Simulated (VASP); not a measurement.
Here is the system:

```yaml
crystal:
  lattice:
    - [0.00000, 3.00000, 3.00000]
    - [3.00000, 0.00000, 3.00000]
    - [3.00000, 3.00000, 0.00000]
  atoms:
    - { symbol: Li, position: [0.25000, 0.25000, 0.25000] }
    - { symbol: Li, position: [0.75000, 0.75000, 0.75000] }
    - { symbol: Se, position: [0.00000, 0.00000, 0.00000] }
```

The numbers are results of G0W0 on PBE orbitals, VASP's PBE PAW potentials (set 64) (plane waves; VASP), not measurements. Run with PREC = Normal, 500 eV cut-off, 4×4×4 Γ-centred mesh, Gaussian smearing of 0.010 eV, potentials Li_sv_GW Se_GW.

The mesh is coarse and the basis finite, so the quasiparticle values are not converged.

NBANDS = 192, ENCUTGW = 180 eV, NOMEGA = 64. The PBE levels (eV) that the step starts from are:

```
state                            KS energy  filling
-------------------------------  ---------  -------
k1 (0.00, 0.00, 0.00), band 3       -10.71        2
k1 (0.00, 0.00, 0.00), band 4         0.68        2
k1 (0.00, 0.00, 0.00), band 5         0.68        2
k1 (0.00, 0.00, 0.00), band 6         0.68        2
k1 (0.00, 0.00, 0.00), band 7         4.06        0
k1 (0.00, 0.00, 0.00), band 8         6.30        0
k1 (0.00, 0.00, 0.00), band 9         6.30        0
k1 (0.00, 0.00, 0.00), band 10        6.30        0
k6 (-0.25, 0.25, 0.00), band 3      -10.35        2
k6 (-0.25, 0.25, 0.00), band 4       -1.63        2
k6 (-0.25, 0.25, 0.00), band 5       -0.75        2
k6 (-0.25, 0.25, 0.00), band 6        0.12        2
k6 (-0.25, 0.25, 0.00), band 7        6.10        0
k6 (-0.25, 0.25, 0.00), band 8        6.80        0
k6 (-0.25, 0.25, 0.00), band 9        8.24        0
k6 (-0.25, 0.25, 0.00), band 10       8.38        0
k7 (0.50, 0.50, 0.00), band 3       -10.23        2
k7 (0.50, 0.50, 0.00), band 4        -1.60        2
k7 (0.50, 0.50, 0.00), band 5        -0.76        2
k7 (0.50, 0.50, 0.00), band 6        -0.76        2
k7 (0.50, 0.50, 0.00), band 7         3.65        0
k7 (0.50, 0.50, 0.00), band 8         6.84        0
k7 (0.50, 0.50, 0.00), band 9        11.00        0
k7 (0.50, 0.50, 0.00), band 10       11.00        0
```

Give the quasiparticle energies and renormalisation factors Z.

| state | QP energy (eV) | Z |
|---|---|---|
| k1 (0.00, 0.00, 0.00), band 3 | -11.83 | 0.72 |
| k1 (0.00, 0.00, 0.00), band 4 | -0.53 | 0.77 |
| k1 (0.00, 0.00, 0.00), band 5 | -0.53 | 0.77 |
| k1 (0.00, 0.00, 0.00), band 6 | -0.53 | 0.77 |
| k1 (0.00, 0.00, 0.00), band 7 | 4.47 | 0.80 |
| k1 (0.00, 0.00, 0.00), band 8 | 6.86 | 0.79 |
| k1 (0.00, 0.00, 0.00), band 9 | 6.86 | 0.79 |
| k1 (0.00, 0.00, 0.00), band 10 | 6.86 | 0.79 |
| k6 (-0.25, 0.25, 0.00), band 3 | -11.40 | 0.73 |
| k6 (-0.25, 0.25, 0.00), band 4 | -3.00 | 0.75 |
| k6 (-0.25, 0.25, 0.00), band 5 | -2.06 | 0.76 |
| k6 (-0.25, 0.25, 0.00), band 6 | -1.12 | 0.77 |
| k6 (-0.25, 0.25, 0.00), band 7 | 6.58 | 0.79 |
| k6 (-0.25, 0.25, 0.00), band 8 | 7.23 | 0.78 |
| k6 (-0.25, 0.25, 0.00), band 9 | 8.82 | 0.78 |
| k6 (-0.25, 0.25, 0.00), band 10 | 8.82 | 0.78 |
| k7 (0.50, 0.50, 0.00), band 3 | -11.26 | 0.74 |
| k7 (0.50, 0.50, 0.00), band 4 | -3.01 | 0.75 |
| k7 (0.50, 0.50, 0.00), band 5 | -2.06 | 0.76 |
| k7 (0.50, 0.50, 0.00), band 6 | -2.06 | 0.76 |
| k7 (0.50, 0.50, 0.00), band 7 | 3.93 | 0.80 |
| k7 (0.50, 0.50, 0.00), band 8 | 7.33 | 0.79 |
| k7 (0.50, 0.50, 0.00), band 9 | 11.51 | 0.75 |
| k7 (0.50, 0.50, 0.00), band 10 | 11.51 | 0.75 |
On the mesh the gap opens from 2.97 to 4.46 eV.

The compound is Li2Se in the antifluorite structure. The cell was not relaxed at this level. The k-mesh is coarse (spacing up to 0.45 per Å, 2π included), so the numbers may not be converged in it.
